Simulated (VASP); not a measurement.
GaP (zinc blende), at 1.04 of the tabulated volume:

```xyz
2
Lattice="0.0000 2.7609 2.7609 2.7609 0.0000 2.7609 2.7609 2.7609 0.0000" Properties=species:S:1:pos:R:3 pbc="T T T"
Ga     0.0000     0.0000     0.0000
P      1.3804     1.3804     1.3804
```

The lowest empty band near Γ, direction [110], from PBE with spin-orbit coupling in VASP (PAW); its two spin partners are averaged. The gap over the points computed is 1.48 eV, and the next band on that side lies 2.28 eV away at the edge.

Run with 400 eV cut-off, 9×9×9 Γ-centred mesh, Gaussian smearing of 0.050 eV, potentials Ga_d P.

```
distance from the edge in k (1/Å)  distance in energy (meV)
---------------------------------  ------------------------
0.012                                                   5.6
0.018                                                  12.6
0.025                                                  24.1
0.035                                                  46.4
0.050                                                  90.8
0.070                                                 165.7
```

Q: Fit E(1 + αE) = ħ²k²/2m* (ħ²/2m0 = 3.810 eV Å²) and predict the row at 0.095 1/Å.

A: Least squares on the energies gives the electron mass m* = 0.096 m0 and α = 1.06 per eV, and so 277.4 meV. The run gave 275.0 meV, -2.4 meV from the fit. So light an electron mass at Γ scales with the gap, and carries this level's error in it.

Left out are points under 3 meV from the edge, since the levels carry 0.1 meV, and points farther than half the way to the next band.

The compound is GaP in the zinc blende structure. The cell was not relaxed at this level.
